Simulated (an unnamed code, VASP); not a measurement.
# Cross-check of MoS2 (armchair MoS2 ribbon N=8 bare edges) between VASP and the unnamed code

One calculation is typed for both programs; each brings its own data sets. How far apart do they land? Of the first pair: The structure shown is the start of the unnamed-code relaxation below; VASP solves that cell, so the two are compared at the walk's first step.

Method: plane waves, with VASP 6.6.1 beside it; PBE, in the unnamed code.

**1. The structure**

The cell holds 24 atoms: 8 Mo and 16 S. Its edges and angles: a = 18.130 Å, b = 10.120 Å, c = 5.508 Å, α = 90.0°, β = 90.0°, γ = 90.0°. Vacuum lies along a and b. The structure's axis is c.

**2. The unnamed code: relaxation, PBE**

The unnamed code runs on its default PAW (the set named soft_2) files.

The two programs are compared at the cell with which this relaxation starts, whose forces are those of its first step.

input.yaml

```yaml
crystal:
  lattice:
    - [18.13, 0.0, 0.0]
    - [0.0, 10.12, 0.0]
    - [0.0, 0.0, 5.5079215681]
  atoms:
    - { symbol: Mo, position: [0.193050193, 0.5, 0.0], spin: 0.3 }
    - { symbol: Mo, position: [0.368450083, 0.5, 0.0] }
    - { symbol: Mo, position: [0.543849972, 0.5, 0.0] }
    - { symbol: Mo, position: [0.719249862, 0.5, 0.0] }
    - { symbol: S, position: [0.193050193, 0.654150198, 0.333333333] }
    - { symbol: S, position: [0.193050193, 0.345849802, 0.333333333] }
    - { symbol: S, position: [0.368450083, 0.654150198, 0.333333333] }
    - { symbol: S, position: [0.368450083, 0.345849802, 0.333333333] }
    - { symbol: S, position: [0.543849972, 0.654150198, 0.333333333] }
    - { symbol: S, position: [0.543849972, 0.345849802, 0.333333333] }
    - { symbol: S, position: [0.719249862, 0.654150198, 0.333333333] }
    - { symbol: S, position: [0.719249862, 0.345849802, 0.333333333] }
    - { symbol: Mo, position: [0.280750138, 0.5, 0.5] }
    - { symbol: Mo, position: [0.456150028, 0.5, 0.5] }
    - { symbol: Mo, position: [0.631549917, 0.5, 0.5] }
    - { symbol: Mo, position: [0.806949807, 0.5, 0.5], spin: 0.3 }
    - { symbol: S, position: [0.280750138, 0.654150198, 0.833333333] }
    - { symbol: S, position: [0.280750138, 0.345849802, 0.833333333] }
    - { symbol: S, position: [0.456150028, 0.654150198, 0.833333333] }
    - { symbol: S, position: [0.456150028, 0.345849802, 0.833333333] }
    - { symbol: S, position: [0.631549917, 0.654150198, 0.833333333] }
    - { symbol: S, position: [0.631549917, 0.345849802, 0.833333333] }
    - { symbol: S, position: [0.806949807, 0.654150198, 0.833333333] }
    - { symbol: S, position: [0.806949807, 0.345849802, 0.833333333] }
magnetization:
  spin_polarized: true
kpoints:
  mp_grid: { grid: [1, 1, 15] }
scf:
  occupations: { method: fermi_dirac, width: 0.05 }
hamiltonian:
  xc: pbe
relax:
  cell: { fix: [a, b, alpha, beta, gamma] }
  max_steps: 60
```

Launch:

```sh
$ dft run input.yaml --threads 4 --pin off --max-ram 16384MiB --backend cpu --events-out ev --progress --plain --runs-dir out
```

Numbers of over 12 decimals in the logs are rounded to 6 here.

The program printed:

```text
Engine: dft, x86_64-unknown-linux-gnu
Pseudopotentials: kind: paw
Pseudopotential: Mo, paw, valence charge 14, recommended cutoff 420 eV (normal), Mo.paw
Pseudopotential: S, paw, valence charge 6, recommended cutoff 420 eV (normal), S.paw
Functional definition: PBE
  parameter kappa = 0.804
  parameter beta = 0.066725
  exchange = pbe_x(kappa = kappa, mu = beta*pi^2/3)
  correlation = pbe_c(beta = beta)
Crystal: 24 atoms, lattice volume = 1010.569 Å³
Basis set: ecut = 420 eV, 19767 PW (Γ), exchange–correlation on 250×144×80 points (8 copies of the dense FFT grid, shifted against one another)
Bands: 129, of which v1, the nominal top of the filled ones, is band 104 counted from 1 (103 counted from 0)
Symmetry: 4 space group operations
Space group: Pmc21 (ITA 26), of the structure as read, at distance tolerance 1.0e-4 Å
Magnetic group: BNS 26.66 (UNI 164), of the structure as read, at distance tolerance 1.0e-4 Å
k-points: 8 of 15 (time reversal used)
Non-local potential: Mo, projectors of the file, l = 0: 3, l = 1: 2, l = 2: 2, l = 3: 1
Non-local potential: S, projectors of the file, l = 0: 2, l = 1: 2, l = 2: 2
PAW form: soft (Blöchl's): semilocal exchange-correlation on the pseudo side does not see the compensation charge
PAW one-centre angular grid: Mo, 590 points (default); XC on 64 Gauss nodes
PAW one-centre angular grid: S, 110 points (default); XC on 64 Gauss nodes
Initial density: superposition of atomic densities (neutral atoms: chi_scale 0, normalization atom)
Starting moments: Σ|m| = 0.6 μB on 2 of 24 sites
Initial wavefunctions: pseudopotential atomic-orbital guess
Functional: x = pbe(κ = 0.804, μ = 0.219515), c = pbe(β = 0.066725)
SCF iter   1: F=—  HF=-54106.563440 eV  |F-HF|=—  |Δ(HF+E_count)|=         —  Δρ=3.01e-2 (↑3.01e-2 ↓2.95e-2)  dr2=6.15e1  dr2_m=8.51e-3  M=0.150 μB ∫|m|=0.546 μB  β_m=0.30  ethr=3.10e-3  ⟨swp⟩=8.2  Hψ=9524  notcnv=0
Mixer restart at iter 1: flushing history
preconditioner: auto → LDOS  [metal: Δε(μ)=0.041 eV  Ē_g=8.053 eV  σ=0.050 eV  W_gap=0.20  n_scr=148 (ndim 8)  ℏωp=14.0 eV  f_vac=0.485  D(μ)=2.74/eV (n_scr^D=6)]
spin=Collinear: LDOS preconditioning applied to the charge; magnetization (m = ρ↑ − ρ↓) channel mixes plain (no charge-response kernel on spin).
SCF iter   2: F=—  HF=-54095.850709 eV  |F-HF|=—  |Δ(HF+E_count)|=    1.07e1  Δρ=1.20e-2 (↑1.20e-2 ↓1.16e-2)  dr2=1.23e1  dr2_m=5.87e-3  M=0.028 μB ∫|m|=0.565 μB  β_m=0.30  ethr=3.10e-3  ⟨swp⟩=3.1  Hψ=4642  notcnv=0  defer=184
preconditioner: auto → Resta (q_TF=auto, 2.096 Å⁻¹)  ε∞=4.8  [insulator: Δε(μ)=0.280 eV  Ē_g=7.211 eV  σ=0.050 eV  W_gap=0.88  n_scr=148 (ndim 8)  ℏωp=14.0 eV  f_vac=0.492  D(μ)=0.66/eV (n_scr^D=0)  ε∞_Penn≈4.8  vacuum switching on, ρ_ref=3.8e-3 e/Å³]
spin=Collinear: Resta preconditioning applied to the charge; magnetization (m = ρ↑ − ρ↓) channel mixes plain (no charge-response kernel on spin).
SCF iter   3: F=—  HF=-54094.586934 eV  |F-HF|=—  |Δ(HF+E_count)|=    1.26e0  Δρ=7.90e-3 (↑7.90e-3 ↓7.84e-3)  dr2=2.90e0  dr2_m=2.93e-3  M=0.052 μB ∫|m|=0.535 μB  β_m=0.41  ethr=3.10e-3  ⟨swp⟩=3.6  Hψ=3437  notcnv=0  defer=132
SCF iter   4: F=—  HF=-54094.128210 eV  |F-HF|=—  |Δ(HF+E_count)|=   4.59e-1  Δρ=4.66e-3 (↑4.66e-3 ↓4.55e-3)  dr2=1.54e0  dr2_m=1.36e-3  M=0.050 μB ∫|m|=0.476 μB  β_m=0.44  ethr=1.39e-3  ⟨swp⟩=3.5  Hψ=3006  notcnv=0  defer=132
SCF iter   5: F=—  HF=-54093.956975 eV  |F-HF|=—  |Δ(HF+E_count)|=   1.71e-1  Δρ=2.19e-3 (↑2.19e-3 ↓2.13e-3)  dr2=3.55e-1  dr2_m=6.93e-4  M=0.032 μB ∫|m|=0.425 μB  β_m=0.42  ethr=7.38e-4  ⟨swp⟩=3.4  Hψ=3564  notcnv=0  defer=156
SCF iter   6: F=—  HF=-54093.928267 eV  |F-HF|=—  |Δ(HF+E_count)|=   2.87e-2  Δρ=8.21e-4 (↑7.69e-4 ↓8.21e-4)  dr2=3.40e-2  dr2_m=4.18e-4  M=0.035 μB ∫|m|=0.377 μB  β_m=0.49  ethr=1.70e-4  ⟨swp⟩=2.1  Hψ=2819  notcnv=0  defer=156
SCF iter   7: F=—  HF=-54093.932701 eV  |F-HF|=—  |Δ(HF+E_count)|=         —  Δρ=6.17e-4 (↑6.17e-4 ↓5.08e-4)  dr2=1.21e-2  dr2_m=1.63e-3  M=0.015 μB ∫|m|=0.234 μB  β_m=0.49  ethr=1.64e-5  ⟨swp⟩=2.0  Hψ=2813  notcnv=0  defer=156
SCF iter   8: F=—  HF=-54093.933476 eV  |F-HF|=—  |Δ(HF+E_count)|=   7.76e-4  Δρ=3.83e-4 (↑3.83e-4 ↓3.10e-4)  dr2=3.39e-3  dr2_m=7.80e-4  M=0.011 μB ∫|m|=0.184 μB  β_m=0.75  ethr=5.82e-6  ⟨swp⟩=1.8  Hψ=2738  notcnv=0  defer=156
SCF iter   9: F=—  HF=-54093.934546 eV  |F-HF|=—  |Δ(HF+E_count)|=   1.07e-3  Δρ=2.48e-4 (↑2.48e-4 ↓2.33e-4)  dr2=4.64e-3  dr2_m=1.44e-4  M=0.006 μB ∫|m|=0.093 μB  β_m=0.60  ethr=1.63e-6  ⟨swp⟩=2.0  Hψ=3353  notcnv=0  defer=156
SCF iter  10: F=—  HF=-54093.934181 eV  |F-HF|=—  |Δ(HF+E_count)|=   3.65e-4  Δρ=1.30e-4 (↑1.17e-4 ↓1.30e-4)  dr2=6.10e-4  dr2_m=7.67e-5  M=0.004 μB ∫|m|=0.074 μB  β_m=0.60  ethr=1.63e-6  ⟨swp⟩=2.0  Hψ=2802  notcnv=0  defer=156
[...]
SCF iter   1: F=—  HF=-54094.660912 eV  |F-HF|=—  |Δ(HF+E_count)|=         —  Δρ=3.39e-6 (↑3.39e-6 ↓3.39e-6)  dr2=7.01e-8  dr2_m=1.64e-12  M=-0.000 μB ∫|m|=0.000 μB  β_m=0.65  ethr=1.08e-7  ⟨swp⟩=4.0  Hψ=16552  notcnv=0
[...]
SCF 8 converged in 6 iterations: F = -54094.660483 eV  dr2 = 1.39e-10
relax step   8: F+E_penalty+E_count = -54094.66048259 eV  Δ(F+E_penalty+E_count) = +2.992e-4 eV  max|allowed force component| = 3.468e-3 eV/Å  Δτ_max = 0.0000 Å  P = +0.015 GPa  Ω = 1003.881 Å³  fix = [a, b, alpha, beta, gamma]  reactions: a -0.006, b +0.048 GPa  stress off target by 2.28e-3 GPa on what of the cell is left free  SCF on the basis re-selected at this cell (its energy is not comparable with the rows above)  (6 SCF iters)
basis re-selected at this cell: Δ(F+E_penalty+E_count) = +2.992e-4 eV, ΔP = +0.000 GPa vs the last step (what re-selecting the basis moved, of the pressure what is left beyond the Pulay correction that the steps carried, after the strain that the cell walked since its last selection, with what the two solves' SCF thresholds leave and, on support functions, any second-order correction that the steps lacked; it is no m [...]
SCF converged after 6 iterations
Magnetization: -0.0000 μB (104.0000 up, 104.0000 down)
Absolute magnetization: 0.0000 μB (∫|ρ↑−ρ↓|, with the PAW one-centre terms)
Spin contamination: 0.0000 ħ² per cell (⟨S²⟩ above its minimum at these occupations)
Per-site moments (μB) at R_I (Å): [(-2.005130544605501e-7, 0.943786), (6.025975211951678e-8, 0.993798), (-1.651926210692494e-8, 0.992066), (1.0842755464316708e-7, 0.979231), (3.685937068482913e-8, 0.943786), (3.68593706818563e-8, 0.943786), (-7.705816053266501e-9, 0.995433), (-7.705815957679624e-9, 0.995433), (1.2399034581989936e-9, 0.992066), (1.2399035493162638e-9, 0.992066), (-4.867150815055865e-10, 0.979231), (-4 [...]
Free energy (F): -54094.660483 eV
Harris-Foulkes:  -54094.660483 eV  (|F-HF|=1.53e-10)
Internal energy: -54094.656292 eV  (E = F + TS)
E sigma→0 (E₀):  -54094.658387 eV
Entropy (-TS):   -0.004190 eV (-0.175 meV/atom)
Fermi energy:    1.599482 eV
--- Per-component energies (eV) ---
  E_band       = -3118.164598
  E_kinetic    = 5233.322687
  E_local      = -58975.798438  (includes V_loc(G=0)·N_el)
  E_nonlocal   = 1596.607859
  E_hartree    = 26739.925113
  E_xc         = -3017.077171
  E_vxc        = -3224.520997  (∫ρ·V_xc dr)
  E_paw        = -35212.890123  (= ΣΔE_a)
  E_vpaw       = -1227.627069  (= ΣTr[D̂ρ^β])
  E_aug_tail   = 0.000341  (compensation charges beyond the density's cutoff)
  E_ewald      = 9541.253439
  E_smearing   = -0.004190  (= −TS)
  E_closure    = 0.000000  (closes the sum)
  Σ components = -54094.660483   (vs F -54094.660483, Δ=0.00e0)
--- Forces (eV/Å), atoms counted from 1 ---
  atom   1  Mo     0.00324953     0.00000000    -0.00037196
  atom   2  Mo    -0.00213424    -0.00000000     0.00130349
  atom   3  Mo    -0.00237125    -0.00000000     0.00015574
  atom   4  Mo     0.00346802     0.00000000    -0.00222506
  atom   5  S     -0.00046621     0.00014419     0.00081175
  atom   6  S     -0.00046621    -0.00014419     0.00081175
  atom   7  S      0.00055732     0.00023908    -0.00008518
  atom   8  S      0.00055732    -0.00023908    -0.00008518
  atom   9  S     -0.00127318     0.00072421    -0.00027687
  atom  10  S     -0.00127318    -0.00072421    -0.00027687
  atom  11  S      0.00065548     0.00224760     0.00011812
  atom  12  S      0.00065548    -0.00224760     0.00011812
  atom  13  Mo    -0.00346802     0.00000000    -0.00222506
  atom  14  Mo     0.00237125    -0.00000000     0.00015574
  atom  15  Mo     0.00213424    -0.00000000     0.00130349
  atom  16  Mo    -0.00324953     0.00000000    -0.00037196
  atom  17  S     -0.00065548     0.00224760     0.00011812
  atom  18  S     -0.00065548    -0.00224760     0.00011812
  atom  19  S      0.00127318     0.00072421    -0.00027687
  atom  20  S      0.00127318    -0.00072421    -0.00027687
  atom  21  S     -0.00055732     0.00023908    -0.00008518
  atom  22  S     -0.00055732    -0.00023908    -0.00008518
  atom  23  S      0.00046621     0.00014419     0.00081175
  atom  24  S      0.00046621    -0.00014419     0.00081175
  max |Σ_I F_I| component: 4.28e-6 eV/Å
--- Stress (GPa, compression-positive) ---
       -0.006434       0.000000       0.000000
        0.000000       0.047706      -0.000000
        0.000000      -0.000000       0.002278
  P = ⅓ Tr σ = 0.0145 GPa (0.145 kbar)
--- Relaxed structure (7 steps of the walk, 7 accepted, 1 SCFs on fresh bases) ---
  F+E_penalty+E_count = -54094.66048259 eV   max|allowed force component| = 3.468e-3 eV/Å   (the final SCF, on the basis selected at the relaxed cell)
  cell:  # Å, volume = 1003.8811 Å³
    - [18.13, 0, 0]
    - [0, 10.12, 0]
    - [0, 0, 5.471469]
  atoms:
    - { symbol: Mo, position: [0.202443, 0.5, 0.021644] }
    - { symbol: Mo, position: [0.368138, 0.5, -0.00624456] }
    - { symbol: Mo, position: [0.543883, 0.5, 0.000482437] }
    - { symbol: Mo, position: [0.724427, 0.5, 0.00849552] }
    - { symbol: S, position: [0.187902, 0.653704, 0.324494] }
    - { symbol: S, position: [0.187902, 0.346296, 0.324494] }
    - { symbol: S, position: [0.366074, 0.651404, 0.334424] }
    - { symbol: S, position: [0.366074, 0.348596, 0.334424] }
    - { symbol: S, position: [0.543392, 0.655083, 0.333541] }
    - { symbol: S, position: [0.543392, 0.344917, 0.333541] }
    - { symbol: S, position: [0.718844, 0.657978, 0.328685] }
    - { symbol: S, position: [0.718844, 0.342022, 0.328685] }
    - { symbol: Mo, position: [0.275573, 0.5, 0.508496] }
    - { symbol: Mo, position: [0.456117, 0.5, 0.500482] }
    - { symbol: Mo, position: [0.631862, 0.5, 0.493755] }
    - { symbol: Mo, position: [0.797557, 0.5, 0.521644] }
    - { symbol: S, position: [0.281156, 0.657978, 0.828685] }
    - { symbol: S, position: [0.281156, 0.342022, 0.828685] }
    - { symbol: S, position: [0.456608, 0.655083, 0.833541] }
    - { symbol: S, position: [0.456608, 0.344917, 0.833541] }
    - { symbol: S, position: [0.633926, 0.651404, 0.834424] }
    - { symbol: S, position: [0.633926, 0.348596, 0.834424] }
    - { symbol: S, position: [0.812098, 0.653704, 0.824494] }
    - { symbol: S, position: [0.812098, 0.346296, 0.824494] }
```

The job ended after 5.8 min (4 threads of Intel Xeon Platinum 8559C (Emerald Rapids), shared host; peak memory 3.4 GiB).

In the SCF lines HF is the Harris–Foulkes energy and dr2 the Hartree energy of the density residual, in eV; the loop may stop once dr2 is under the threshold and the program's other checks hold. Hψ counts applications of the Hamiltonian.

(Continued in part 2 of 3.)

[Lines on the potential files, build, host, timing and source positions are cut from VASP's logs without a mark.]

[Logs are printed without paths, hosts, clocks, repeated set-up lines and the standing remarks that a program may print on its own settings, such as how far it seeks lower states.]

[Hosts, paths, dates, database ids (printed as entryN), source tags and the programs' standing remarks are cut or masked in the printed files.]

[VASP runs that did not converge can be left out without a line of their own.]
